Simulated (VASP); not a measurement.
Al₂CdS₄ (sg82): the band gap from VASP (plane waves, PAW) at several levels of theory. Gaps are without spin-orbit coupling. Each level names its cell: its own relaxed one, PBE's, or the starting one. A gap is the smallest over the k-mesh and a band path; hybrids may have named points in place of the path, and GW has the mesh alone.

```tsv
level	band gap (eV)
PBEsol (own cell)	2.86
r2SCAN (own cell)	3.40
```

The cell of the PBEsol (own cell) run:

Space group I-4 (No. 82); a = 5.516 Å, b = 5.516 Å, c = 10.145 Å, α = 90.00°, β = 90.00°, γ = 90.00°

```tsv
atom	site	symmetry	x	y	z
Al	2b	-4..	0.0000	0.0000	0.5000
Al	2d	-4..	0.5000	0.0000	0.2500
Cd	2a	-4..	0.0000	0.0000	0.0000
S	8g	1	0.2306	0.2282	0.3634
```
(The calculation used a cell of 7 atoms; values per cell refer to that cell.)

Only levels that ran to the end are used. Left out are those held back, those with too coarse a band path, GW runs whose mesh misses a band edge, hybrids' fits of cells that aren't cubic and levels without matching references; a question may draw on a part of the rest.

The compound is Al2CdS4 in the sg82 structure.
